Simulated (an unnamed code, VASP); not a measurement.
# Ta (ladder Ta chain) in two plane-wave programs, part 2 of 2

Wanted: the spread between two codes on one cell, functional and k mesh. Of the first pair: The structure shown is the start of the unnamed-code relaxation below; VASP solves that cell, so the two are compared at the walk's first step.

VASP 6.6.1 and the unnamed code.

So far: Starting point; the unnamed code: relaxation, r2SCAN.

### 3. VASP: single point, r2SCAN, start cell, pair 1

Level of this step: r2SCAN, zero-moment start; plane waves and PAW (Ta_pv) (VASP).

The same cell, functional, mesh and smearing now go to VASP, with its own data sets.

Lines of VASP's logs that name or quote its potential files are left out.

INCAR

```
SYSTEM = Ta
PREC = Accurate
ENCUT = 440
EDIFF = 1E-06
NELM = 200
ISMEAR = -1
SIGMA = 0.05
LREAL = .FALSE.
ALGO = Normal
METAGGA = R2SCAN
LASPH = .TRUE.
NBANDS = 18
ISPIN = 2
MAGMOM = -0 -0
LMAXMIX = 4
LORBIT = 11
LWAVE = .FALSE.
LCHARG = .FALSE.
ISIF = 2
GGA_COMPAT = .FALSE.
LMIXTAU = .TRUE.
KPAR = 2
```

POSCAR

```
Ta
1.0
    9.0000000000      0.0000000000      0.0000000000
    0.0000000000      7.5000000000      0.0000000000
    0.0000000000      0.0000000000      3.3269000000
Ta
2
Direct
    0.3420888889      0.5000000000      0.0000000000
    0.6579111111      0.5000000000      0.5000000000
```

KPOINTS

```
Automatic mesh
0
Gamma
1 1 25
0 0 0
```

The projector-augmented-wave data sets are Ta_pv (PBE family, release 64).

Started as:

```sh
$ mpirun -np 2 vasp_std
```

Numbers of over 12 decimals in the logs are rounded to 6 here.

What it wrote:

```text
[banner, memory and clock lines left out]
running    2 mpi-ranks, on    1 nodes
 distrk:  each k-point on    1 cores,    2 groups
 distr:  one band on    1 cores,    1 groups

 POSCAR found type information on POSCAR Ta
 POSCAR found :  1 types and       2 ions
|                                                                             |
|               ----> ADVICE to this user running VASP <----                  |
|                                                                             |
|     You enforced a specific xc type in the INCAR file but a different       |
|     [... a line on the potential file left out ...]
|     I HOPE YOU KNOW WHAT YOU ARE DOING!                                     |
|                                                                             |

 LDA part: xc-table for (None), standard interpolation
 POSCAR, INCAR and KPOINTS ok, starting setup
 FFT: planning ... GRIDC
 FFT: planning ... GRID_SOFT
 FFT: planning ... GRID
 WAVECAR not read
 entering main loop
       N       E                     dE             d eps       ncg     rms          rms(c)
DAV:   1     0.534234630712E+01    0.53423E+01   -0.10731E+04  1216   0.821E+02
DAV:   2    -0.887139267963E+02   -0.94056E+02   -0.92908E+02  1244   0.188E+02
DAV:   3    -0.937440802965E+02   -0.50302E+01   -0.48335E+01  1274   0.334E+01
DAV:   4    -0.939384504302E+02   -0.19437E+00   -0.18759E+00  1352   0.536E+00
DAV:   5    -0.939458538398E+02   -0.74034E-02   -0.73067E-02  1380   0.813E-01    0.757E+00
DAV:   6    -0.876409113960E+02    0.63049E+01   -0.51190E+00  1010   0.174E+01    0.227E+00
DAV:   7    -0.848555942049E+02    0.27853E+01   -0.16029E+00  1220   0.645E+00    0.134E+00
DAV:   8    -0.860653012879E+02   -0.12097E+01   -0.62498E-01   988   0.514E+00    0.783E-01
DAV:   9    -0.853224022218E+02    0.74290E+00   -0.32326E-01   942   0.397E+00    0.736E-01
DAV:  10    -0.852464516418E+02    0.75951E-01   -0.57067E-02  1098   0.134E+00    0.753E-01
DAV:  11    -0.852475202581E+02   -0.10686E-02   -0.25456E-03  1514   0.223E-01    0.856E-01
DAV:  12    -0.852254761941E+02    0.22044E-01   -0.26230E-01   976   0.301E+00    0.118E+00
DAV:  13    -0.856972974220E+02   -0.47182E+00   -0.74913E-02  1072   0.236E+00    0.946E-01
DAV:  14    -0.854307979909E+02    0.26650E+00   -0.28414E-02  1032   0.139E+00    0.558E-01
[...]
DAV:  47    -0.852638177864E+02    0.25621E-03   -0.29990E-04   952   0.833E-02    0.885E-02
DAV:  48    -0.852641338942E+02   -0.31611E-03   -0.28825E-04   946   0.943E-02    0.410E-02
DAV:  49    -0.852641674785E+02   -0.33584E-04   -0.30869E-05   998   0.324E-02    0.294E-02
DAV:  50    -0.852641909806E+02   -0.23502E-04   -0.20569E-05   940   0.232E-02    0.210E-02
DAV:  51    -0.852641990532E+02   -0.80726E-05   -0.53083E-05   952   0.278E-02    0.171E-02
DAV:  52    -0.852642022215E+02   -0.31683E-05   -0.38115E-06  1034   0.111E-02    0.961E-03
DAV:  53    -0.852642067189E+02   -0.44974E-05   -0.49472E-06   944   0.112E-02    0.531E-03
DAV:  54    -0.852642072827E+02   -0.56373E-06   -0.87170E-07   636   0.561E-03
   1 F= -.85264207E+02 E0= -.85240191E+02  d E =-.480327E-01  mag=    -0.0000
```

From OUTCAR (step 3):

```text
ion  position               nearest neighbor table
   1  0.342  0.500  0.000-   2 3.29   2 3.29
   2  0.658  0.500  0.500-   1 3.29   1 3.29

  LATTYP: Found a simple orthorhombic cell.
 ALAT       =     3.3269000000
 B/A-ratio  =     2.2543508972
 C/A-ratio  =     2.7052210767

 Subroutine GETGRP returns: Found  8 space group operations
 (whereof  4 operations were pure point group operations)

The static configuration has the point symmetry C_2v.
 The point group associated with its full space group is D_2h.

 Found     13 irreducible k-points:

   k-points           NKPTS =     13   k-points in BZ     NKDIM =     13   number of bands    NBANDS=     18

   dimension x,y,z NGX =    64 NGY =   54 NGZ =   24
   dimension x,y,z NGXF=   128 NGYF=  108 NGZF=   48

   ENCUT  =  440.0 eV  32.34 Ry    5.69 a.u.  15.39 12.83  5.69*2*pi/ulx,y,z

   NELECT =      22.0000    total number of electrons

 k-points in reciprocal lattice and weights: Automatic mesh
   0.00000000  0.00000000  0.00000000       0.040
   0.00000000  0.00000000  0.04000000       0.080
   0.00000000  0.00000000  0.08000000       0.080
   0.00000000  0.00000000  0.12000000       0.080
   0.00000000  0.00000000  0.16000000       0.080
   0.00000000  0.00000000  0.20000000       0.080
   0.00000000  0.00000000  0.24000000       0.080
   0.00000000  0.00000000  0.28000000       0.080
   0.00000000  0.00000000  0.32000000       0.080
   0.00000000  0.00000000  0.36000000       0.080
   0.00000000  0.00000000  0.40000000       0.080
   0.00000000  0.00000000  0.44000000       0.080
   0.00000000  0.00000000  0.48000000       0.080

 average (electrostatic) potential at core
       1 -51.8782       2 -51.8782

 E-fermi :  -2.1490

 spin component 1
 k-point     1 :       0.0000    0.0000    0.0000
  band No.  band energies     occupation
    ...
      7      -6.5173      1.00000
      8      -4.8743      1.00000
      9      -2.7031      0.99998
     10      -2.3849      0.99115
     11      -2.1540      0.52507
     12      -2.0482      0.11756
     13      -1.4393      0.00000
     14      -1.3417      0.00000
     15      -1.1678      0.00000
     16      -1.0926      0.00000
    ...

 k-point     2 :       0.0000    0.0000    0.0400
  band No.  band energies     occupation
    ...
      7      -6.4825      1.00000
      8      -4.8327      1.00000
      9      -2.6955      0.99998
     10      -2.3710      0.98835
     11      -2.1625      0.56714
     12      -2.0341      0.09129
     13      -1.4551      0.00000
     14      -1.4237      0.00000
     15      -1.2111      0.00000
     16      -1.0039      0.00000
    ...

 k-point     3 :       0.0000    0.0000    0.0800
  band No.  band energies     occupation
    ...
      7      -6.3792      1.00000
      8      -4.7085      1.00000
      9      -2.6740      0.99997
     10      -2.3317      0.97477
     11      -2.1975      0.72505
     12      -1.9949      0.04388
     13      -1.5435      0.00001
     14      -1.5061      0.00000
     15      -1.3191      0.00000
     16      -1.0400      0.00000
    ...

 k-point     4 :       0.0000    0.0000    0.1200
  band No.  band energies     occupation
    ...
      7      -6.2102      1.00000
      8      -4.5049      1.00000
      9      -2.6425      0.99995
     10      -2.2801      0.93228
     11      -2.2757      0.92644
     12      -1.9473      0.01740
     13      -1.6185      0.00002
     14      -1.5997      0.00002
     15      -1.4346      0.00000
     16      -1.2540      0.00000
    ...

 k-point     5 :       0.0000    0.0000    0.1600
  band No.  band energies     occupation
    ...
      7      -5.9808      1.00000
      8      -4.2271      1.00000
      9      -2.6090      0.99990
     10      -2.4151      0.99514
     11      -2.2257      0.82269
     12      -1.9335      0.01325
     13      -1.7379      0.00027
     14      -1.6307      0.00003
     15      -1.4653      0.00000
     16      -1.4491      0.00000
    ...

 k-point     6 :       0.0000    0.0000    0.2000
  band No.  band energies     occupation
    ...
      7      -5.6984      1.00000
      8      -3.8850      1.00000
      9      -2.5874      0.99984
     10      -2.5788      0.99982
     11      -2.2411      0.86324
     12      -1.9316      0.01278
     13      -1.9101      0.00835
     14      -1.6035      0.00002
     15      -1.5966      0.00002
     16      -1.3563      0.00000
    ...

  Total      -11.7791803     -0.4616673    -16.7880784      0.0000000      0.0000000      0.0000000
  in kB      -84.0392428     -3.2937920   -119.7755163      0.0000000      0.0000000      0.0000000
  external PRESSURE =     -69.0361837 kB  Pullay stress =       0.0000000 kB

  energy-cutoff  :      440.00
  volume of cell :      224.57
      direct lattice vectors                 reciprocal lattice vectors
     9.000000000  0.000000000  0.000000000     0.111111111  0.000000000  0.000000000
     0.000000000  7.500000000  0.000000000     0.000000000  0.133333333  0.000000000
     0.000000000  0.000000000  3.326900000     0.000000000  0.000000000  0.300580120

 POSITION                                       TOTAL-FORCE (eV/Angst)
 -----------------------------------------------------------------------------------
      3.07880      3.75000      0.00000         4.400901      0.000000      0.000000
      5.92120      3.75000      1.66345        -4.400901      0.000000      0.000000
 -----------------------------------------------------------------------------------
    total drift:                                0.000000     -0.000000      0.000000

  FREE ENERGIE OF THE ION-ELECTRON SYSTEM (eV)
  ---------------------------------------------------
  free  energy   TOTEN  =       -85.2642072827 eV

  energy  without entropy=      -85.2161745653  energy(sigma->0) =      -85.24019092

 total charge
# of ion       s       p       d       tot
------------------------------------------
    1        0.397   5.975   2.081   8.453
    2        0.397   5.975   2.081   8.453
--------------------------------------------------
tot          0.795  11.949   4.162  16.906

 magnetization (x)
# of ion       s       p       d       tot
------------------------------------------
    1        0.000   0.000  -0.000  -0.000
    2        0.000   0.000  -0.000  -0.000
--------------------------------------------------
tot          0.000   0.000  -0.000  -0.000

[... 6 further parts left out ...]
```

### 4. Differences

Known differences besides the potentials themselves: VASP keeps PBE cores, the unnamed code makes them for the functional; the data sets hold 26 valence electrons in the unnamed code (on its default PAW (the set named soft_2) files) and 22 in VASP; the cutoff is 500 eV in the unnamed code and 440 eV in VASP. Total energies have different zeros and are not compared.

Forces (eV/Å; atoms numbered as in POSCAR):

```
atom       unnamed x, y, z          VASP x, y, z
 Ta1   2.444, 0.000, 0.000   4.401, 0.000, 0.000
 Ta2  -2.444, 0.000, 0.000  -4.401, 0.000, 0.000
```

The forces differ by 1130 meV/Å r.m.s., which is 44.5 % of the r.m.s. force of 2.541 eV/Å (both taken over all components). Moments aren't recorded for both runs of this pair, so they may hold unlike magnetic states.

### 5. Further runs

Further runs change the set-up of one program: the unnamed code's method, potentials or start, or VASP's data sets, cutoff or form of LDA. The table gives that difference for each run.

```
                             run  r.m.s. force difference (meV/Å)
                        as above                             1130
VASP with the data sets Ta_sv_GW                             1128
```

### 6. The unnamed code: relaxation, r2SCAN

This run makes the geometry at which the two programs are then compared. The cell compared in this pair holds 182.64 Å³, against 224.57 Å³ for the pair before.

The structure compared here is the end of the unnamed-code relaxation.

This is the run of step 2 again, met here at its other cell.

### 7. VASP: single point, r2SCAN, cell relaxed in part, pair 2

The same cell, functional, mesh and smearing now go to VASP, with its own data sets.

INCAR, as its differences from that of step 3:

```diff
@@ -2,3 +2,3 @@
 PREC = Accurate
-ENCUT = 440
+ENCUT = 550
 EDIFF = 1E-06
```

POSCAR

```
Ta
1.0
    9.0000000000      0.0000000000      0.0000000000
    0.0000000000      7.5000000000      0.0000000000
    0.0000000000      0.0000000000      2.7057737754
Ta
2
Direct
    0.3844313342      0.5000000000      0.0000000000
    0.6155686658      0.5000000000      0.5000000000
```

KPOINTS is that of step 3.

Started as:

```sh
$ mpirun -np 2 vasp_std
```

What it wrote:

```text
[banner, memory and clock lines left out]
running    2 mpi-ranks, on    1 nodes
[...]
[... a notice as in an earlier step ...]

 LDA part: xc-table for (None), standard interpolation
 POSCAR, INCAR and KPOINTS ok, starting setup
[...]
entering main loop
       N       E                     dE             d eps       ncg     rms          rms(c)
DAV:   1     0.464603387901E+02    0.46460E+02   -0.11918E+04  1144   0.998E+02
DAV:   2    -0.924484233439E+02   -0.13891E+03   -0.13586E+03  1324   0.230E+02
DAV:   3    -0.987563327052E+02   -0.63079E+01   -0.62134E+01  1192   0.446E+01
DAV:   4    -0.988779265524E+02   -0.12159E+00   -0.12011E+00  1222   0.596E+00
[...]
DAV:  27    -0.903538729739E+02   -0.44496E-05   -0.24743E-06   984   0.754E-03    0.428E-04
DAV:  28    -0.903538744072E+02   -0.14333E-05   -0.66217E-07   770   0.462E-03    0.398E-04
DAV:  29    -0.903538739831E+02    0.42410E-06   -0.57576E-07   734   0.490E-03
   1 F= -.90353874E+02 E0= -.90350852E+02  d E =-.604467E-02  mag=    -0.0000
```

From OUTCAR (step 7):

```text
  Total        0.7365288     -0.5095828      0.1271310      0.0000000      0.0000000      0.0000000
  in kB        6.4610788     -4.4702319      1.1152359      0.0000000      0.0000000      0.0000000
  external PRESSURE =       1.0353609 kB  Pullay stress =       0.0000000 kB

 POSITION                                       TOTAL-FORCE (eV/Angst)
 -----------------------------------------------------------------------------------
      3.45988      3.75000      0.00000        -0.064969      0.000000      0.000000
      5.54012      3.75000      1.35289         0.064969      0.000000      0.000000
 -----------------------------------------------------------------------------------
    total drift:                               -0.000000      0.000000      0.000000

  FREE ENERGIE OF THE ION-ELECTRON SYSTEM (eV)
  ---------------------------------------------------
  free  energy   TOTEN  =       -90.3538739831 eV

  energy  without entropy=      -90.3478293179  energy(sigma->0) =      -90.35085165

 magnetization (x)
# of ion       s       p       d       tot
------------------------------------------
    1       -0.000   0.000   0.000  -0.000
    2       -0.000   0.000   0.000  -0.000
--------------------------------------------------
tot         -0.000   0.000   0.000  -0.000

[... 1 part as in an earlier step ...]

[... 2 further parts left out ...]
[key lines of the parts left out:]
E-fermi :  -1.7073
```

### 8. Comparison

What differs besides the data sets and the points named for the pairs above, as far as they apply: the data sets hold 26 valence electrons in the unnamed code (on its default PAW (the set named soft_2) files) and 22 in VASP; the cutoff is 500 eV in the unnamed code and 550 eV in VASP; the unnamed code's pressure holds a Pulay correction, VASP's none. Total energies have different zeros and are not compared.

Both answers:

```
      quantity  unnamed  VASP  difference
pressure (GPa)    0.03  0.10       -0.07
```

Forces (eV/Å; atoms numbered as in POSCAR):

```
atom      unnamed x, y, z          VASP x, y, z
 Ta1  0.000, 0.000, 0.000  -0.065, 0.000, 0.000
 Ta2  0.000, 0.000, 0.000   0.065, 0.000, 0.000
```

The forces differ by 38 meV/Å r.m.s., where the r.m.s. force is 0.000 eV/Å in the unnamed code and 0.038 eV/Å in VASP: the atoms lie near their places of rest in the unnamed code, so a percentage would say little (all taken over all components).

### 9. Outcome

- r.m.s. force difference (single point, r2SCAN, start cell, pair 1): 44 % of the r.m.s. force
- r.m.s. force difference (single point, r2SCAN, cell relaxed in part, pair 2): 38 meV/Å

In words: The r.m.s. force difference is 44 % of the r.m.s. force (single point, r2SCAN, start cell, pair 1), beyond the 3 % picked in this series as the mark of a large difference. The data sets hold unlike numbers of valence electrons (26 in the unnamed code and 22 in VASP), so part of the differences may come from the potentials. For single point, r2SCAN, start cell, pair 1, no further run moves any of the tabulated differences by more than a quarter of its size. What causes the difference of the single point, r2SCAN, cell relaxed in part, pair 2 pair stays open here. How closely two codes agree says nothing of how well the functional describes the real material.

[Lines on the potential files, build, host, timing and source positions are cut from VASP's logs without a mark.]

[Logs are printed without paths, hosts, clocks, repeated set-up lines and the standing remarks that a program may print on its own settings, such as how far it seeks lower states.]

[Hosts, paths, dates, database ids (printed as entryN), source tags and the programs' standing remarks are cut or masked in the printed files.]

[VASP runs that did not converge can be left out without a line of their own.]
